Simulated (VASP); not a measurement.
Method: PW91 GGA, VASP's PBE PAW potentials (set 64) (plane waves; VASP).

VASP input:

File KPOINTS:
```
Automatic mesh
0
Gamma
8 8 8
0 0 0
```

**INCAR**
```
! general
SYSTEM =Ni3Al
PREC   =Accurate
ENCUT  =520
LREAL  =F
LASPH  =T

! electronic loop
EDIFF  =1E-6
NELM   =100
ALGO   =Normal
LMAXMIX=4

! smearing
ISMEAR =1
SIGMA  =0.1

! functional
GGA    =91

! spin
ISPIN  =2
MAGMOM =0.0 3*0.5

! ions
IBRION =2
NSW    =60
ISIF   =3
EDIFFG =-0.02

! output
LWAVE  =F
LCHARG =F
LORBIT =10
```

### POSCAR
```
Ni3Al
1
    3.5700000000     0.0000000000     0.0000000000
    0.0000000000     3.5700000000     0.0000000000
    0.0000000000     0.0000000000     3.5700000000
Al Ni
1 3
Direct
  0.0000000000   0.0000000000   0.0000000000
  0.0000000000   0.5000000000   0.5000000000
  0.5000000000   0.0000000000   0.5000000000
  0.5000000000   0.5000000000   0.0000000000
```

POTCAR, in this order: Al Ni (PBE.64 set). Program: vasp_std.

Output

OSZICAR:
```
       N       E                     dE             d eps       ncg     rms          rms(c)
DAV:   1     0.188951698957E+03    0.18895E+03   -0.14602E+04  2972   0.199E+03
DAV:   2    -0.162548519135E+02   -0.20521E+03   -0.19702E+03  2945   0.355E+02
DAV:   3    -0.256647538676E+02   -0.94099E+01   -0.88578E+01  3236   0.104E+02
DAV:   4    -0.258266402335E+02   -0.16189E+00   -0.16126E+00  3480   0.122E+01
DAV:   5    -0.258321204355E+02   -0.54802E-02   -0.54798E-02  3557   0.210E+00    0.191E+01
DAV:   6    -0.269601769507E+02   -0.11281E+01   -0.64048E+01  3326   0.133E+02    0.210E+01
DAV:   7    -0.218823202092E+02    0.50779E+01   -0.19477E+01  3296   0.722E+01    0.236E+00
DAV:   8    -0.218690927315E+02    0.13227E-01   -0.42015E-01  3070   0.526E+00    0.149E+00
DAV:   9    -0.218485100419E+02    0.20583E-01   -0.44329E-02  3826   0.297E+00    0.560E-01
DAV:  10    -0.218483002266E+02    0.20982E-03   -0.24921E-03  3652   0.585E-01    0.186E-01
DAV:  11    -0.218482603520E+02    0.39875E-04   -0.75155E-04  3672   0.385E-01    0.723E-02
DAV:  12    -0.218482548315E+02    0.55205E-05   -0.14140E-04  3482   0.172E-01    0.419E-02
DAV:  13    -0.218482547775E+02    0.53982E-07   -0.17018E-05  3625   0.581E-02    0.155E-02
DAV:  14    -0.218482546002E+02    0.17727E-06   -0.62451E-06  2974   0.358E-02
   1 F= -.21848255E+02 E0= -.21847719E+02  d E =-.218483E+02  mag=     0.7054
```

OUTCAR:
```
------------------------ aborting loop because EDIFF is reached ----------------------------------------
  FORCE on cell =-STRESS in cart. coord.  units (eV):
  Direction    XX          YY          ZZ          XY          YZ          ZX
  --------------------------------------------------------------------------------------
  Total       -0.0260264     -0.0260264     -0.0260264      0.0000000     -0.0000000      0.0000000
  in kB       -0.9164741     -0.9164741     -0.9164741      0.0000000     -0.0000000      0.0000000
  external PRESSURE =      -0.9164741 kB  Pullay stress =       0.0000000 kB
  volume of cell :       45.50
      direct lattice vectors                 reciprocal lattice vectors
     3.570000000  0.000000000  0.000000000     0.280112045  0.000000000  0.000000000
     0.000000000  3.570000000  0.000000000     0.000000000  0.280112045  0.000000000
     0.000000000  0.000000000  3.570000000     0.000000000  0.000000000  0.280112045
 POSITION                                       TOTAL-FORCE (eV/Angst)
 -----------------------------------------------------------------------------------
      0.00000      0.00000      0.00000         0.000000      0.000000      0.000000
      0.00000      1.78500      1.78500         0.000000      0.000000      0.000000
      1.78500      0.00000      1.78500         0.000000      0.000000      0.000000
      1.78500      1.78500      0.00000         0.000000      0.000000      0.000000
 -----------------------------------------------------------------------------------
    total drift:                                0.000000      0.000000      0.000000
  FREE ENERGIE OF THE ION-ELECTRON SYSTEM (eV)
  ---------------------------------------------------
  free  energy   TOTEN  =       -21.8482546002 eV

  energy  without entropy=      -21.8466470555  energy(sigma->0) =      -21.84771875

 total charge

# of ion       s       p       d       tot
------------------------------------------
    1        0.407   0.388   0.000   0.795
    2        0.491   0.507   8.391   9.389
    3        0.491   0.507   8.391   9.389
    4        0.491   0.507   8.391   9.389
--------------------------------------------------
tot          1.879   1.908  25.174  28.961

 magnetization (x)

# of ion       s       p       d       tot
------------------------------------------
    1       -0.000  -0.007   0.000  -0.008
    2       -0.003  -0.008   0.261   0.250
    3       -0.003  -0.008   0.261   0.250
    4       -0.003  -0.008   0.261   0.250
--------------------------------------------------
tot         -0.008  -0.031   0.782   0.742

 reached required accuracy - stopping structural energy minimisation
```
(Selected blocks of OUTCAR.)

The compound is Ni3Al in the L1_2 structure. The relaxation began from a set lattice constant of 3.57 Å and stopped after one ionic step, so the cell is unchanged and keeps a small residual pressure of -0.9 kB.
